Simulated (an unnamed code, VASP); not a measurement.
# BiP: VASP beside the unnamed code

Aim: how closely do two programs agree when they are given the same cell, functional and k mesh? The cell is generated by rule, not measured, and may not be a known phase. The cell is taken from a series of runs on this material, whose earlier steps may have relaxed, scaled, displaced or heated it; both programs get it as it stands.

Main program and level: unnamed code; plane waves, with VASP 6.6.1 beside it; PBEsol.

The structure was built from a prototype and need not be the compound's stable phase.

### 1. Starting point

It takes space group Fm-3m (No. 225, cubic). Conventional cell: a = 5.768 Å, b = 5.768 Å, c = 5.768 Å, α = 90.00°, β = 90.00°, γ = 90.00°. Nearest to Bi lie 6 P at 2.88 Å. P has 6 Bi at 2.88 Å nearest. Farther neighbours are not listed.

As a file:

```xyz
2
Lattice="0.0000 2.8838 2.8838 2.8838 0.0000 2.8838 2.8838 2.8838 0.0000" Properties=species:S:1:pos:R:3 pbc="T T T"
Bi    0.0000    0.0000    0.0000
P     2.8838    2.8838    2.8838
```

### 2. VASP: zone-centre phonons, PBEsol

Second derivatives magnify differences that forces hide, and they need a tight electronic threshold.

Lines of VASP's logs that name or quote its potential files are left out.

INCAR

```
SYSTEM = BiP
PREC = Accurate
ENCUT = 500
EDIFF = 1E-08
NELM = 120
ISMEAR = 1
SIGMA = 0.2
LREAL = .FALSE.
ALGO = Normal
GGA = PS
NBANDS = 16
LORBIT = 11
LWAVE = .FALSE.
LCHARG = .FALSE.
ISIF = 2
IBRION = 8
LASPH = .TRUE.
GGA_COMPAT = .FALSE.
KPAR = 2
```

POSCAR

```
BiP
1.0
    0.0000000000      2.8838345429      2.8838345429
    2.8838345429      0.0000000000      2.8838345429
    2.8838345429      2.8838345429      0.0000000000
Bi P
1 1
Direct
    0.0000000000      0.0000000000      0.0000000000
    0.5000000000      0.5000000000      0.5000000000
```

KPOINTS

```
Automatic mesh
0
Gamma
12 12 12
0 0 0
```

PAW data sets: Bi_d and P (PBE family, release 64).

Launch:

```console
> mpirun -np 2 vasp_std
```

Numbers of over 12 decimals in the logs are rounded to 6 here.

Output:

```text
[banner, memory and clock lines left out]
running    2 mpi-ranks, on    1 nodes
 distrk:  each k-point on    1 cores,    2 groups
 distr:  one band on    1 cores,    1 groups

 POSCAR found type information on POSCAR BiP
 POSCAR found :  2 types and       2 ions
|                                                                             |
|               ----> ADVICE to this user running VASP <----                  |
|                                                                             |
|     You enforced a specific xc type in the INCAR file but a different       |
|     [... a line on the potential file left out ...]
|     I HOPE YOU KNOW WHAT YOU ARE DOING!                                     |
|                                                                             |

 LDA part: xc-table for (Slater+PW92), standard interpolation
 POSCAR, INCAR and KPOINTS ok, starting setup
 FFT: planning ... GRIDC
 FFT: planning ... GRID_SOFT
 FFT: planning ... GRID
 WAVECAR not read
 entering main loop
       N       E                     dE             d eps       ncg     rms          rms(c)
DAV:   1     0.141295506892E+03    0.14130E+03   -0.10146E+04  2320   0.133E+03
DAV:   2    -0.109170192190E+01   -0.14239E+03   -0.13937E+03  2496   0.346E+02
DAV:   3    -0.999431409319E+01   -0.89026E+01   -0.88546E+01  3112   0.856E+01
DAV:   4    -0.101782254805E+02   -0.18391E+00   -0.18388E+00  2760   0.137E+01
DAV:   5    -0.101857786247E+02   -0.75531E-02   -0.75529E-02  3392   0.245E+00    0.325E+00
DAV:   6    -0.990030337620E+01    0.28548E+00   -0.91663E-01  3432   0.589E+00    0.190E+00
DAV:   7    -0.989937595029E+01    0.92743E-03   -0.95997E-02  2760   0.151E+00    0.101E+00
DAV:   8    -0.989817358455E+01    0.12024E-02   -0.94038E-03  2984   0.865E-01    0.102E-01
DAV:   9    -0.989774826603E+01    0.42532E-03   -0.21457E-03  3456   0.317E-01    0.752E-02
DAV:  10    -0.989777030777E+01   -0.22042E-04   -0.17711E-04  2840   0.887E-02    0.206E-02
DAV:  11    -0.989776942244E+01    0.88533E-06   -0.25178E-05  3320   0.407E-02    0.305E-03
DAV:  12    -0.989776939699E+01    0.25451E-07   -0.16137E-06  3144   0.103E-02    0.209E-03
DAV:  13    -0.989776935249E+01    0.44497E-07   -0.34291E-08  3016   0.201E-03    0.128E-03
DAV:  14    -0.989776932115E+01    0.31344E-07   -0.48630E-09  2256   0.677E-04    0.190E-04
DAV:  15    -0.989776932812E+01   -0.69713E-08   -0.76583E-10  1816   0.304E-04
   1 F= -.98977693E+01 E0= -.98986504E+01  d E =0.264319E-02
 Linear response reoptimize wavefunctions to high precision
DAV:   1    -0.989776933988E+01   -0.11760E-07   -0.35112E-10  1856   0.171E-04
DAV:   2    -0.989776933991E+01   -0.30013E-10   -0.53031E-11  1696   0.777E-05
 Linear response DOF=           2
 Linear response progress:
  Degree of freedom:   1/  2
       N       E                     dE             d eps       ncg     rms          rms(c)
RMM:   1    -0.325046891176E+00   -0.32505E+00    0.20274E-01  6609   0.944E+00
RMM:   2    -0.332092539807E+00   -0.70456E-02   -0.16683E-02  8747   0.114E+00    0.769E-02
RMM:   3    -0.331934278255E+00    0.15826E-03   -0.14140E-03  9811   0.309E-01    0.445E-02
RMM:   4    -0.331454935815E+00    0.47934E-03   -0.10086E-04  9794   0.932E-02    0.565E-03
RMM:   5    -0.331462670371E+00   -0.77346E-05   -0.12625E-05 10098   0.295E-02    0.284E-03
RMM:   6    -0.331472417881E+00   -0.97475E-05   -0.23550E-06 10134   0.122E-02    0.768E-04
RMM:   7    -0.331473728535E+00   -0.13107E-05   -0.92019E-07 10363   0.496E-03    0.514E-04
RMM:   8    -0.331473735083E+00   -0.65476E-08   -0.52150E-07 10259   0.226E-03    0.782E-05
RMM:   9    -0.331472899784E+00    0.83530E-06   -0.15051E-07 10505   0.939E-04    0.517E-05
RMM:  10    -0.331472124167E+00    0.77562E-06    0.25971E-07 10313   0.476E-04    0.165E-05
RMM:  11    -0.331471990405E+00    0.13376E-06    0.44503E-08 10949   0.277E-04    0.942E-06
RMM:  12    -0.331471729239E+00    0.26117E-06    0.72445E-08 10135   0.191E-04    0.128E-06
RMM:  13    -0.331471746612E+00   -0.17373E-07   -0.68185E-09 10914   0.148E-04    0.185E-06
RMM:  14    -0.331471700583E+00    0.46029E-07    0.35442E-09 10288   0.127E-04    0.610E-07
RMM:  15    -0.331471685571E+00    0.15013E-07   -0.20089E-09  9470   0.117E-04    0.284E-07
RMM:  16    -0.331471685322E+00    0.24837E-09   -0.11336E-08  7697   0.112E-04    0.377E-07
 first order change of Fermi-energy  -0.22206E-04
 force on displaced ion       1 direction 1 :   2.692   0.000   0.000
 Linear response progress:
  Degree of freedom:   2/  2
       N       E                     dE             d eps       ncg     rms          rms(c)
RMM:   1    -0.498905606236E-01   -0.49891E-01    0.13536E-02 10882   0.115E+00
RMM:   2    -0.482760357610E-01    0.16145E-02   -0.23880E-03  9525   0.263E-01    0.100E-01
RMM:   3    -0.485801649191E-01   -0.30413E-03   -0.31627E-04  9677   0.103E-01    0.503E-02
RMM:   4    -0.489754618338E-01   -0.39530E-03   -0.80959E-05  9649   0.589E-02    0.116E-02
RMM:   5    -0.490248306148E-01   -0.49369E-04   -0.11074E-05 10243   0.226E-02    0.590E-03
RMM:   6    -0.490151365130E-01    0.96941E-05   -0.11009E-06 10267   0.621E-03    0.428E-03
RMM:   7    -0.490124207002E-01    0.27158E-05    0.92671E-08  9936   0.213E-03    0.609E-04
RMM:   8    -0.490136482089E-01   -0.12275E-05    0.27889E-07 10187   0.687E-04    0.189E-04
RMM:   9    -0.490133716216E-01    0.27659E-06    0.14730E-06 10713   0.253E-04    0.436E-05
RMM:  10    -0.490134193338E-01   -0.47712E-07    0.51382E-07 10962   0.828E-05    0.271E-05
RMM:  11    -0.490134155215E-01    0.38123E-08    0.10110E-07 10714   0.310E-05    0.159E-06
RMM:  12    -0.490134293872E-01   -0.13866E-07    0.10224E-07  9585   0.168E-05    0.137E-06
RMM:  13    -0.490134271754E-01    0.22119E-08    0.91900E-08  7456   0.123E-05    0.225E-07
 first order change of Fermi-energy   0.27635E-03
 force on displaced ion       2 direction 1 :   2.680   0.000   0.000
 Linear response finished
```

Parts of OUTCAR (step 2):

```text
ion  position               nearest neighbor table
   1  0.000  0.000  0.000-   2 2.88   2 2.88   2 2.88   2 2.88   2 2.88   2 2.88
   2  0.500  0.500  0.500-   1 2.88   1 2.88   1 2.88   1 2.88   1 2.88   1 2.88

  LATTYP: Found a face centered cubic cell.
 ALAT       =     5.7676690858

 Subroutine GETGRP returns: Found 48 space group operations
 (whereof 48 operations were pure point group operations)

The static configuration has the point symmetry O_h .

 Found     72 irreducible k-points:

   k-points           NKPTS =     72   k-points in BZ     NKDIM =     72   number of bands    NBANDS=     16

   dimension x,y,z NGX =    30 NGY =   30 NGZ =   30
   dimension x,y,z NGXF=    60 NGYF=   60 NGZF=   60

   ENCUT  =  500.0 eV  36.75 Ry    6.06 a.u.   7.44  7.44  7.44*2*pi/ulx,y,z

   NELECT =      20.0000    total number of electrons

 k-points in reciprocal lattice and weights: Automatic mesh
   0.00000000  0.00000000  0.00000000       0.001
   0.08333333  0.00000000  0.00000000       0.005
   0.16666667  0.00000000  0.00000000       0.005
   0.25000000  0.00000000  0.00000000       0.005
   0.33333333  0.00000000  0.00000000       0.005
   0.41666667  0.00000000  0.00000000       0.005
   0.50000000  0.00000000  0.00000000       0.002
   0.08333333  0.08333333  0.00000000       0.003
   0.16666667  0.08333333  0.00000000       0.014
[...]
-0.33333333  0.50000000  0.16666667       0.007
  -0.25000000  0.50000000  0.25000000       0.003

 average (electrostatic) potential at core
       1-103.3312       2 -80.7990

  Total        0.0269674      0.0269674      0.0269674      0.0000000      0.0000000      0.0000000
  in kB        0.9007605      0.9007605      0.9007605      0.0000000      0.0000000      0.0000000
  external PRESSURE =       0.9007605 kB  Pullay stress =       0.0000000 kB

  energy-cutoff  :      500.00
  volume of cell :       47.97
      direct lattice vectors                 reciprocal lattice vectors
     0.000000000  2.883834543  2.883834543    -0.173380266  0.173380266  0.173380266
     2.883834543  0.000000000  2.883834543     0.173380266 -0.173380266  0.173380266
     2.883834543  2.883834543  0.000000000     0.173380266  0.173380266 -0.173380266

 POSITION                                       TOTAL-FORCE (eV/Angst)
 -----------------------------------------------------------------------------------
      0.00000      0.00000      0.00000         0.000000      0.000000     -0.000000
      2.88383      2.88383      2.88383        -0.000000     -0.000000      0.000000
 -----------------------------------------------------------------------------------
    total drift:                               -0.000000      0.000000      0.000000

 Eigenvectors and eigenvalues of the dynamical matrix
 ----------------------------------------------------

   1 f  =    0.003806 THz     0.023911 2PiTHz    0.126940 cm-1     0.015738 meV
             X         Y         Z           dx          dy          dz
      0.000000  0.000000  0.000000     0.931020    0.059176    0.009970
      2.883835  2.883835  2.883835     0.359256    0.022835    0.003847

   2 f  =    0.003806 THz     0.023911 2PiTHz    0.126940 cm-1     0.015738 meV
             X         Y         Z           dx          dy          dz
      0.000000  0.000000  0.000000    -0.058500    0.860419    0.355887
      2.883835  2.883835  2.883835    -0.022574    0.332013    0.137328

   3 f  =    0.003806 THz     0.023911 2PiTHz    0.126940 cm-1     0.015738 meV
             X         Y         Z           dx          dy          dz
      0.000000  0.000000  0.000000    -0.013378    0.355775   -0.862348
      2.883835  2.883835  2.883835    -0.005162    0.137284   -0.332758

   4 f/i=    4.928618 THz    30.967423 2PiTHz  164.401013 cm-1    20.383119 meV
             X         Y         Z           dx          dy          dz
      0.000000  0.000000  0.000000    -0.307423   -0.187330   -0.000000
      2.883835  2.883835  2.883835     0.796691    0.485470   -0.000000

   5 f/i=    4.928618 THz    30.967423 2PiTHz  164.401013 cm-1    20.383119 meV
             X         Y         Z           dx          dy          dz
      0.000000  0.000000  0.000000     0.000000    0.000000   -0.360002
      2.883835  2.883835  2.883835     0.000000    0.000000    0.932952

   6 f/i=    4.928618 THz    30.967423 2PiTHz  164.401013 cm-1    20.383119 meV
             X         Y         Z           dx          dy          dz
      0.000000  0.000000  0.000000     0.187330   -0.307423   -0.000000
      2.883835  2.883835  2.883835    -0.485470    0.796691   -0.000000

 ELASTIC MODULI CONTR FROM IONIC RELAXATION (kBar)
 Direction    XX          YY          ZZ          XY          YZ          ZX
 --------------------------------------------------------------------------------
 XX           0.0000      0.0000      0.0000      0.0000      0.0000      0.0000
 YY           0.0000      0.0000      0.0000      0.0000      0.0000      0.0000
 ZZ           0.0000      0.0000      0.0000      0.0000      0.0000      0.0000
 XY           0.0000      0.0000      0.0000      0.0000      0.0000      0.0000
 YZ           0.0000      0.0000      0.0000      0.0000      0.0000      0.0000
 ZX           0.0000      0.0000      0.0000      0.0000      0.0000      0.0000
 --------------------------------------------------------------------------------
```

[end of part 1 of 2]

[Lines on the potential files, build, host, timing and source positions are cut from VASP's logs without a mark.]

[Logs are printed without paths, hosts, clocks, repeated set-up lines and the standing remarks that a program may print on its own settings, such as how far it seeks lower states.]

[Hosts, paths, dates, database ids (printed as entryN), source tags and the programs' standing remarks are cut or masked in the printed files.]

[VASP runs that did not converge can be left out without a line of their own.]
